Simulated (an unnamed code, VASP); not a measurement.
**Two plane-wave programs on ScSbS3**

```
Sc Sb S
1.0
     4.04304    0.00000    0.00000
     0.00000    4.04304    0.00000
     0.00000    0.00000    8.01475
Sc Sb S
1 1 3
Direct
  0.00000 0.00000 0.50000
  0.50000 0.50000 0.50000
  0.50000 0.50000 0.77102
  0.50000 0.50000 0.22898
  0.50000 0.50000 0.00000
```

Alike in both runs: task relaxation of cell and atoms; functional PBE; k mesh 4 × 4 × 2; occupations gaussian, width 0.1 eV; no spin polarisation.

|  | VASP | unnamed code |
| --- | --- | --- |
| version | VASP 6.6.1 | unnamed code |
| potentials or method | VASP PAW PBE potentials, release 64 (Sc_sv, Sb, S) | scalar-relativistic, plane waves, PAW |
| plane-wave cutoff (eV) | 600 | 420 |
| valence electrons in the cell | 34 | 44 |

```csv
,VASP,unnamed code,unnamed code less VASP
"gap on the k mesh at the Fermi level, each at its own relaxed structure (eV)",none,none,-
relaxed volume (Å³/atom),30.72,30.76,+0.044
relaxed cell length with the largest relative difference (Å),9.443,9.468,+0.0248
energy change over the relaxation (meV/atom),-722,-727,-5.0
```

A gap of «none» marks a metal or a gap that the smearing closes. The two sets of potentials don't hold the same shells in valence.

Caveats: the k mesh is coarse (spacing up to 0.39 Å⁻¹), so the values aren't converged; the volume moved by over 15 % (VASP). Spin-orbit coupling is left out, which matters for the levels of Sb.

Run times:

- unnamed code: 80 s of wall time on 1 thread of an Intel Xeon at 2.5 GHz (Skylake/Cascade Lake), started by `dft run input.yaml --threads 1 --pin off --max-ram 2560MiB --backend cpu --events-out ev --progress --plain --runs-dir out`.

Each run was timed once on a shared host, so it is rough. The unnamed code's time covers its whole relaxation, of 10 steps. The unnamed code was a development build.
